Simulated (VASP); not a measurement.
```xyz
48
Lattice="13.2889 0.0000 0.0000 -6.6445 11.5085 0.0000 0.0000 0.0000 16.7678" Properties=species:S:1:pos:R:3 pbc="T T T"
W     -6.6445    11.5085     0.0000
W     -1.6611     2.8771     0.0000
W     -3.3222     5.7543     0.0000
W     -4.9833     8.6314     0.0000
W      3.3222     0.0000     0.0000
W      1.6611     2.8771     0.0000
W      0.0000     5.7543     0.0000
W     -1.6611     8.6314     0.0000
W      6.6445     0.0000     0.0000
W      4.9833     2.8771     0.0000
W      3.3222     5.7543     0.0000
W      1.6611     8.6314     0.0000
W      3.3222    11.5085     0.0000
W      8.3056     2.8771     0.0000
W      6.6445     5.7543     0.0000
W      4.9833     8.6314     0.0000
Se     0.0000     1.9181     1.6773
Se     0.0000     1.9181    15.0905
Se    -1.6611     4.7952     1.6773
Se    -1.6611     4.7952    15.0905
Se    -3.3222     7.6724     1.6773
Se    -3.3222     7.6724    15.0905
Se    -4.9834    10.5495     1.6773
Se    -4.9834    10.5495    15.0905
Se     3.3222     1.9181     1.6773
Se     3.3222     1.9181    15.0905
Se     1.6611     4.7952     1.6773
Se     1.6611     4.7952    15.0905
Se     0.0000     7.6724     1.6773
Se     0.0000     7.6724    15.0905
Se    -1.6611    10.5495     1.6773
Se    -1.6611    10.5495    15.0905
Se     6.6445     1.9181     1.6773
Se     6.6445     1.9181    15.0905
Se     4.9833     4.7952     1.6773
Se     4.9833     4.7952    15.0905
Se     3.3222     7.6724     1.6773
Se     3.3222     7.6724    15.0905
Se     1.6611    10.5495     1.6773
Se     1.6611    10.5495    15.0905
Se     9.9667     1.9181     1.6773
Se     9.9667     1.9181    15.0905
Se     8.3056     4.7952     1.6773
Se     8.3056     4.7952    15.0905
Se     6.6445     7.6724     1.6773
Se     6.6445     7.6724    15.0905
Se     4.9833    10.5495     1.6773
Se     4.9833    10.5495    15.0905
```

All values below come from PBE GGA, VASP's PBE PAW potentials (set 64) (plane waves; VASP). Settings: PREC = Normal, LREAL = Auto, 400 eV cut-off, 1×1×1 Γ-centred mesh, Gaussian smearing of 0.050 eV, potentials W_sv Se.

The supercell is sampled at Γ alone, which is coarse: total energies, pressure and levels can be off, energies of defects by several tenths of an eV.

Q: Estimate the energy per atom (σ→0).

A: 
```
Item                               Result
---------------------  ------------------
energy per atom (σ→0)  -697.1 kJ/mol-atom
```

The cell is a supercell, built from a database entry that may be metastable or hypothetical.
